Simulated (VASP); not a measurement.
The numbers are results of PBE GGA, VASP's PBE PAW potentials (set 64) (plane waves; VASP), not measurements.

VASP ran on this input.

INCAR:
```
SYSTEM = Re
PREC = Accurate
ENCUT = 300
EDIFF = 1E-6
NELM = 100
ALGO = Normal
LREAL = .FALSE.
LASPH = .TRUE.
ISMEAR = 0
SIGMA = 0.1
GGA = PE
LMAXMIX = 6
LWAVE = .FALSE.
LCHARG = .FALSE.
ISIF = 2
```

KPOINTS:
```
Automatic mesh
0
Gamma
7 7 2
0 0 0
```

### POSCAR
```
Re
1
    2.7663900000     0.0000000000     0.0000000000
   -1.3831950000     2.3957640000     0.0000000000
    0.0000000000     0.0000000000     8.9388500000
Re
4
Direct
 -0.0104540000  -0.0106650000  -0.0071770000
 -0.0151100000  -0.0006570000   0.5054510000
  0.3232460000   0.6496290000   0.2453210000
  0.7023180000   0.3616940000   0.7564050000
```

POTCAR, in this order: Re (PBE.64 set). Program: vasp_std.

Output

**OSZICAR**
```
       N       E                     dE             d eps       ncg     rms          rms(c)
DAV:   1     0.965751753487E+02    0.96575E+02   -0.99603E+03  3568   0.161E+03
DAV:   2    -0.312523380018E+02   -0.12783E+03   -0.12063E+03  3374   0.762E+02
DAV:   3    -0.489001627324E+02   -0.17648E+02   -0.15915E+02  3356   0.252E+02
DAV:   4    -0.517886689454E+02   -0.28885E+01   -0.25702E+01  3174   0.882E+01
DAV:   5    -0.522233110948E+02   -0.43464E+00   -0.40477E+00  3236   0.278E+01    0.620E+01
DAV:   6    -0.502821798570E+02    0.19411E+01   -0.46347E+00  3528   0.433E+01    0.266E+01
DAV:   7    -0.508982896268E+02   -0.61611E+00   -0.16008E+01  3600   0.787E+01    0.812E+00
DAV:   8    -0.494292756808E+02    0.14690E+01   -0.99467E+00  3582   0.631E+01    0.180E+00
DAV:   9    -0.495010152048E+02   -0.71740E-01   -0.90057E-01  3176   0.172E+01    0.118E+00
DAV:  10    -0.494983276564E+02    0.26875E-02   -0.14485E-01  3384   0.593E+00    0.520E-01
DAV:  11    -0.494968272417E+02    0.15004E-02   -0.38209E-02  3520   0.331E+00    0.501E-01
DAV:  12    -0.494969435262E+02   -0.11628E-03   -0.13360E-02  3564   0.186E+00    0.480E-01
DAV:  13    -0.494966445840E+02    0.29894E-03   -0.10727E-02  3552   0.187E+00    0.249E-01
DAV:  14    -0.494957518002E+02    0.89278E-03   -0.41757E-03  3472   0.113E+00    0.117E-01
DAV:  15    -0.494956779428E+02    0.73857E-04   -0.14822E-03  3584   0.558E-01    0.687E-02
DAV:  16    -0.494957054626E+02   -0.27520E-04   -0.39318E-04  3432   0.191E-01    0.364E-02
DAV:  17    -0.494957195593E+02   -0.14097E-04   -0.20400E-04  3208   0.124E-01    0.154E-02
DAV:  18    -0.494957282787E+02   -0.87195E-05   -0.87213E-05  2064   0.507E-02    0.105E-02
DAV:  19    -0.494957324618E+02   -0.41831E-05   -0.43854E-05  1736   0.304E-02    0.361E-03
DAV:  20    -0.494957345314E+02   -0.20695E-05   -0.21327E-05  1632   0.235E-02    0.528E-03
DAV:  21    -0.494957356249E+02   -0.10935E-05   -0.11534E-05  1624   0.261E-02    0.439E-03
DAV:  22    -0.494957360858E+02   -0.46096E-06   -0.52667E-06  1560   0.207E-02
   1 F= -.49495736E+02 E0= -.49486261E+02  d E =-.189504E-01
```

**OUTCAR**
```
------------------------ aborting loop because EDIFF is reached ----------------------------------------
  FORCE on cell =-STRESS in cart. coord.  units (eV):
  Direction    XX          YY          ZZ          XY          YZ          ZX
  --------------------------------------------------------------------------------------
  Total       -0.3763944      0.8380642      2.1476723     -0.3693383      0.2716680      0.0747299
  in kB      -10.1792231     22.6646375     58.0817258     -9.9883967      7.3469993      2.0209986
  external PRESSURE =      23.5223801 kB  Pullay stress =       0.0000000 kB
  volume of cell :       59.24
      direct lattice vectors                 reciprocal lattice vectors
     2.766390000  0.000000000  0.000000000     0.361481931  0.208701692  0.000000000
    -1.383195000  2.395764000  0.000000000     0.000000000  0.417403384  0.000000000
     0.000000000  0.000000000  8.938850000     0.000000000  0.000000000  0.111871214
 POSITION                                       TOTAL-FORCE (eV/Angst)
 -----------------------------------------------------------------------------------
      1.36903      2.37021      8.87470         0.140816      0.204723      1.521674
      1.34230      2.39419      4.51815         0.205580      0.049496     -0.933945
     -0.00434      1.55636      2.19289        -0.009324      0.129581      0.718633
      1.44259      0.86653      6.76139        -0.337072     -0.383799     -1.306363
 -----------------------------------------------------------------------------------
    total drift:                                0.000033     -0.000122      0.000061
  FREE ENERGIE OF THE ION-ELECTRON SYSTEM (eV)
  ---------------------------------------------------
  free  energy   TOTEN  =       -49.4957360858 eV

  energy  without entropy=      -49.4767857250  energy(sigma->0) =      -49.48626091
```
(Selected blocks of OUTCAR.)

At this cut-off the stress carries a Pulay error, which pulls relaxed volumes low.

The structure comes from a computed database's Re entry; how it stands against other phases isn't given here. The cell was not relaxed at this level, atoms are displaced from their ideal sites. VASP warned that the highest band is occupied, so more bands are needed.
